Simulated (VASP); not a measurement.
Calculation: LDA (Ceperley-Alder, Perdew-Zunger), VASP's LDA PAW potentials (set 64) (plane waves; VASP).

A VASP calculation is set up with these files.

**INCAR**
```
SYSTEM=Sr2Co(ClO)2
PREC=Accurate; ENCUT=400; LREAL=.FALSE.
LASPH=.TRUE.
EDIFF=1E-6; NELM=100; ALGO=Normal
LMAXMIX=4
ISMEAR=-1; SIGMA=0.05
ISPIN=2
ISIF=2
LWAVE=.FALSE.; LCHARG=.FALSE.; LORBIT=11
```

File KPOINTS:
```
Automatic mesh
0
Gamma
2 2 2
0 0 0
```

### POSCAR
```
Sr2Co(ClO)2
1
   -2.0410480000     2.0410480000     7.7047950000
    2.0410480000    -2.0410480000     7.7047950000
    2.0410480000     2.0410480000    -7.7047950000
Sr Co Cl O
2 1 2 2
Direct
  0.3925000000   0.3925000000   0.0000000000
  0.6075000000   0.6075000000   0.0000000000
  0.0000000000   0.0000000000   0.0000000000
  0.8202000000   0.8202000000   0.0000000000
  0.1798000000   0.1798000000   0.0000000000
  0.0000000000   0.5000000000   0.5000000000
  0.5000000000   0.0000000000   0.5000000000
```

POTCAR, in this order: Sr_sv Co Cl O (LDA.64 set). Program: vasp_std. The INCAR's line for the spin-polarised start is left out here.

Output

**OSZICAR**
```
       N       E                     dE             d eps       ncg     rms          rms(c)
DAV:   1     0.423077803119E+03    0.42308E+03   -0.22259E+04   560   0.123E+03
DAV:   2    -0.173908143978E+01   -0.42482E+03   -0.41134E+03   645   0.335E+02
DAV:   3    -0.471526552341E+02   -0.45414E+02   -0.44996E+02   848   0.112E+02
DAV:   4    -0.489070169817E+02   -0.17544E+01   -0.17405E+01   864   0.225E+01
DAV:   5    -0.489774785231E+02   -0.70462E-01   -0.70336E-01   864   0.310E+00    0.279E+01
DAV:   6    -0.469783209872E+02    0.19992E+01   -0.64544E+01   689   0.556E+01    0.350E+01
DAV:   7    -0.430076971436E+02    0.39706E+01   -0.31460E+01   695   0.614E+01    0.159E+01
DAV:   8    -0.428893350659E+02    0.11836E+00   -0.31515E+00   752   0.953E+00    0.711E+00
DAV:   9    -0.426944833724E+02    0.19485E+00   -0.93078E-01   792   0.900E+00    0.238E+00
DAV:  10    -0.427416093216E+02   -0.47126E-01   -0.31117E-01   781   0.292E+00    0.211E+00
DAV:  11    -0.427301206927E+02    0.11489E-01   -0.14463E-02   856   0.115E+00    0.134E+00
DAV:  12    -0.427175225552E+02    0.12598E-01   -0.61458E-02   824   0.900E-01    0.802E-01
DAV:  13    -0.427155573097E+02    0.19652E-02   -0.86904E-03   760   0.858E-01    0.424E-01
DAV:  14    -0.427148881295E+02    0.66918E-03   -0.28478E-03   784   0.378E-01    0.156E-01
DAV:  15    -0.427149635389E+02   -0.75409E-04   -0.61054E-04   824   0.200E-01    0.125E-01
DAV:  16    -0.427149459481E+02    0.17591E-04   -0.15852E-04   728   0.995E-02    0.935E-02
DAV:  17    -0.427148727127E+02    0.73235E-04   -0.10660E-04   781   0.104E-01    0.407E-02
DAV:  18    -0.427148753139E+02   -0.26012E-05   -0.69282E-05   760   0.584E-02    0.397E-02
DAV:  19    -0.427148795497E+02   -0.42358E-05   -0.31097E-05   714   0.516E-02    0.164E-02
DAV:  20    -0.427148804828E+02   -0.93312E-06   -0.74008E-06   672   0.172E-02
   1 F= -.42714880E+02 E0= -.42689432E+02  d E =-.508970E-01  mag=     2.4998
```

OUTCAR:
```
------------------------ aborting loop because EDIFF is reached ----------------------------------------
  FORCE on cell =-STRESS in cart. coord.  units (eV):
  Direction    XX          YY          ZZ          XY          YZ          ZX
  --------------------------------------------------------------------------------------
  Total       -9.6940032     -9.6940032     -4.6826289      0.0000000     -0.0000000     -0.0000000
  in kB     -120.9723798   -120.9723798    -58.4349671      0.0000000     -0.0000000     -0.0000000
  external PRESSURE =    -100.1265756 kB  Pullay stress =       0.0000000 kB
  volume of cell :      128.39
      direct lattice vectors                 reciprocal lattice vectors
    -2.041048000  2.041048000  7.704795000     0.000000000  0.244972191  0.064894653
     2.041048000 -2.041048000  7.704795000     0.244972191  0.000000000  0.064894653
     2.041048000  2.041048000 -7.704795000     0.244972191  0.244972191  0.000000000
 POSITION                                       TOTAL-FORCE (eV/Angst)
 -----------------------------------------------------------------------------------
      0.00000      0.00000      6.04826        -0.000000     -0.000000      0.108486
      0.00000      0.00000      9.36133        -0.000000     -0.000000     -0.108486
      0.00000      0.00000      0.00000         0.000000      0.000000     -0.000000
      0.00000      0.00000     12.63895        -0.000000     -0.000000     -0.053265
      0.00000      0.00000      2.77064         0.000000      0.000000      0.053265
      2.04105      0.00000      0.00000         0.000000      0.000000     -0.000000
      0.00000      2.04105      0.00000         0.000000      0.000000     -0.000000
 -----------------------------------------------------------------------------------
    total drift:                                0.000000      0.000000     -0.000000
  FREE ENERGIE OF THE ION-ELECTRON SYSTEM (eV)
  ---------------------------------------------------
  free  energy   TOTEN  =       -42.7148804828 eV

  energy  without entropy=      -42.6639835305  energy(sigma->0) =      -42.68943201

 total charge

# of ion       s       p       d       tot
------------------------------------------
    1        2.001   5.763   0.211   7.974
    2        2.001   5.763   0.211   7.974
    3        0.322   0.387   7.194   7.903
    4        1.588   3.530   0.000   5.119
    5        1.588   3.530   0.000   5.119
    6        1.568   3.398   0.000   4.965
    7        1.568   3.398   0.000   4.965
--------------------------------------------------
tot         10.636  25.769   7.616  44.020

 magnetization (x)

# of ion       s       p       d       tot
------------------------------------------
    1       -0.000   0.000  -0.001  -0.001
    2       -0.000   0.000  -0.001  -0.001
    3        0.044   0.006   2.105   2.155
    4        0.001   0.015   0.000   0.016
    5        0.001   0.015   0.000   0.016
    6        0.010   0.109   0.000   0.119
    7        0.010   0.109   0.000   0.119
--------------------------------------------------
tot          0.066   0.254   2.103   2.423
```
(Selected blocks of OUTCAR.)

**OUTCAR**
```
 val. band max:        4.2717478222   @ k =   0.0000   0.0000   0.0000

 cond. band min:       4.3036858760   @ k =   0.5000  -0.0000   0.0000


 Fermi energy:         4.2738738282

 spin component 1

 k-point     1 :       0.0000    0.0000    0.0000
  band No.  band energies     occupation
      1     -30.6584      1.00000
      2     -30.5977      1.00000
      3     -14.7430      1.00000
      4     -13.2109      1.00000
      5     -12.7699      1.00000
      6     -12.7699      1.00000
      7     -12.6719      1.00000
      8     -12.6719      1.00000
      9     -12.6325      1.00000
     10     -12.6087      1.00000
     11     -11.4906      1.00000
     12     -11.4344      1.00000
     13      -1.2610      1.00000
     14      -1.0291      1.00000
     15      -0.6917      1.00000
     16      -0.6917      1.00000
     17      -0.1276      1.00000
     18      -0.1276      1.00000
     19       0.5541      1.00000
     20       0.5541      1.00000
     21       0.6487      1.00000
     22       1.3615      1.00000
     23       1.3992      1.00000
     24       1.6414      1.00000
     25       1.6414      1.00000
     26       1.7570      1.00000
     27       1.7570      1.00000
     28       2.1535      1.00000
     29       2.4988      1.00000
     30       6.2937      0.00000
     31       6.9547      0.00000
     32       7.3230      0.00000
     33       8.0819      0.00000
     34       8.8112      0.00000
     35       9.0290      0.00000

 k-point     2 :       0.5000   -0.0000    0.0000
  band No.  band energies     occupation
      1     -30.6439      1.00000
      2     -30.5867      1.00000
      3     -14.4182      1.00000
      4     -14.1095      1.00000
      5     -13.1691      1.00000
      6     -12.7405      1.00000
      7     -12.6397      1.00000
      8     -12.6095      1.00000
      9     -12.3523      1.00000
     10     -12.3474      1.00000
     11     -11.2723      1.00000
...
```

At this cut-off the stress carries a Pulay error, which pulls relaxed volumes low.  The run has a spin-polarised start. Other spin orders were not tried in this run.

The structure comes from a computed database's CoSr2Cl2O2 entry; how it stands against other phases isn't given here. The cell was not relaxed at this level. The k-mesh is coarse (spacing up to 1.09 per Å, 2π included), so the numbers may not be converged in it. The printed band edges are not a gap: levels near the Fermi energy are partly filled, and the run counts as metallic. The run is one of a series of settings (KPOINTS 2×2×2 Γ-centred mesh against the base run), some of them coarse on purpose.
